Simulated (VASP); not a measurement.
A convergence study with VASP on KF (rock salt): a few settings are varied, all else stays as given below, so the limit is that of these other settings.

```
KF
1.0
    0.00000     2.67500     2.67500
    2.67500     0.00000     2.67500
    2.67500     2.67500     0.00000
K F
1 1
Direct
  0.00000   0.00000   0.00000
  0.50000   0.50000   0.50000
```

All values below come from HSE06 screened hybrid, VASP's PBE PAW potentials (set 64) (plane waves; VASP). The last row used: 520 eV cut-off, 4×4×4 Γ-centred mesh, Gaussian smearing of 0.050 eV, potentials K_sv F.

Gaps are read on the run's mesh, which can miss a band edge.

```
setting                           E (eV/atom)  pressure (GPa)  gap on the mesh (eV)  electronic steps
--------------------------------  -----------  --------------  --------------------  ----------------
ENCUT = 300, PRECFOCK = Fast          -5.0973          -32.65                 8.326                21
ENCUT = 400, PRECFOCK = Fast          -5.0042           -3.98                 8.194                21
ENCUT = 520, PRECFOCK = Fast          -4.9910            0.45                 8.166                21
ENCUT = 300, PRECFOCK = Normal        -5.1125          -32.36                 8.328                21
ENCUT = 400, PRECFOCK = Normal        -5.0072           -3.90                 8.195                21
ENCUT = 520, PRECFOCK = Normal        -4.9915            0.45                 8.167                21
ENCUT = 300, PRECFOCK = Accurate      -5.1126          -32.35                 8.328                21
ENCUT = 400, PRECFOCK = Accurate      -5.0072           -3.90                 8.195                21
ENCUT = 520, PRECFOCK = Accurate      -4.9915            0.45                 8.167                21
```

Left out are rungs that failed or repeat a setting and relaxations that didn't move; long series are thinned to 24 rows.

The compound is KF in the rock salt structure. The cell was not relaxed at this level.
